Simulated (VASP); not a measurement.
A VASP calculation is set up with these files.

File POSCAR:
```
NaF
1
    0.0000000000     2.3613000000     2.3613000000
    2.3613000000     0.0000000000     2.3613000000
    2.3613000000     2.3613000000     0.0000000000
Na F
1 1
Direct
 -0.0148223436   0.0148223436   0.0359971202
  0.5000000000   0.5000000000   0.5000000000
```

INCAR:
```
SYSTEM = NaF
PREC = Accurate
ENCUT = 520
EDIFF = 1E-6
NELM = 100
ALGO = Normal
LREAL = .FALSE.
LASPH = .TRUE.
ISMEAR = 0
SIGMA = 0.05
GGA = PE
LWAVE = .FALSE.
LCHARG = .FALSE.
ISIF = 2
IBRION = 2
NSW = 0
EDIFFG = -0.01
```

KPOINTS:
```
Automatic mesh
0
Gamma
7 7 7
0 0 0
```

POTCAR, in this order: Na_pv F (PBE.64 set). Program: vasp_std.

The run wrote:

File standard output:
```
 POSCAR found type information on POSCAR NaF
 POSCAR found :  2 types and       2 ions
 Reading from existing POTCAR
 Reading from existing POTCAR
 LDA part: xc-table for (Slater+PW92), standard interpolation
 POSCAR, INCAR and KPOINTS ok, starting setup
 WAVECAR not read
 entering main loop
       N       E                     dE             d eps       ncg     rms          rms(c)
DAV:   1     0.108052674086E+03    0.10805E+03   -0.75770E+03  2231   0.161E+03
DAV:   2    -0.281910099872E+01   -0.11087E+03   -0.10223E+03  2412   0.355E+02
DAV:   3    -0.940003047282E+01   -0.65809E+01   -0.65585E+01  2527   0.884E+01
DAV:   4    -0.946698832551E+01   -0.66958E-01   -0.66945E-01  2410   0.957E+00
DAV:   5    -0.946773457009E+01   -0.74624E-03   -0.74624E-03  2506   0.105E+00    0.545E+00
DAV:   6    -0.856233746100E+01    0.90540E+00   -0.40027E+00  2608   0.186E+01    0.189E+00
DAV:   7    -0.855070690170E+01    0.11631E-01   -0.33183E-02  2242   0.261E+00    0.106E+00
DAV:   8    -0.855200776591E+01   -0.13009E-02   -0.30856E-02  2212   0.461E+00    0.127E-01
DAV:   9    -0.855294679467E+01   -0.93903E-03   -0.43151E-03  2425   0.687E-01    0.918E-02
DAV:  10    -0.855286696443E+01    0.79830E-04   -0.55198E-04  2287   0.317E-01    0.117E-02
DAV:  11    -0.855286499374E+01    0.19707E-05   -0.16319E-05  2575   0.951E-02    0.340E-03
DAV:  12    -0.855286512704E+01   -0.13330E-06   -0.15204E-06  2272   0.244E-02
   1 F= -.85528651E+01 E0= -.85528651E+01  d E =-.527234E-22
```

### OUTCAR
```
------------------------ aborting loop because EDIFF is reached ----------------------------------------
  FORCE on cell =-STRESS in cart. coord.  units (eV):
  Direction    XX          YY          ZZ          XY          YZ          ZX
  --------------------------------------------------------------------------------------
  Total        0.0803234     -0.1029157     -0.1401696     -0.0191318      0.0000000      0.0000000
  in kB        4.8872989     -6.2619390     -8.5286649     -1.1640813      0.0000000      0.0000000
  external PRESSURE =      -3.3011017 kB  Pullay stress =       0.0000000 kB
  volume of cell :       26.33
      direct lattice vectors                 reciprocal lattice vectors
     0.000000000  2.361300000  2.361300000    -0.211747766  0.211747766  0.211747766
     2.361300000  0.000000000  2.361300000     0.211747766 -0.211747766  0.211747766
     2.361300000  2.361300000  0.000000000     0.211747766  0.211747766 -0.211747766
  FREE ENERGIE OF THE ION-ELECTRON SYSTEM (eV)
  ---------------------------------------------------
  free  energy   TOTEN  =        -8.5528651270 eV

  energy  without entropy=       -8.5528651270  energy(sigma->0) =       -8.55286513
```
(Selected blocks of OUTCAR.)

### Question
The run ends quietly. Is anything wrong with it?

### Answer
The cause: NSW = 0, so the ions never move. The run ends without an error. Against the sound run, the energy per atom (σ→0) increases by 0.008 eV/atom; the pressure goes up by 0.40 GPa; the band gap stays essentially unchanged. To mend it, set NSW = 40.

The mended run (PBE GGA, plane waves, VASP's PBE PAW potentials (set 64)) converges, and its OSZICAR ends with
```
   5 F= -.85689638E+01 E0= -.85689638E+01  d E =-.160987E-01
```

The compound is NaF in the rock salt structure. The cell was not relaxed at this level, atoms are displaced from their ideal sites.
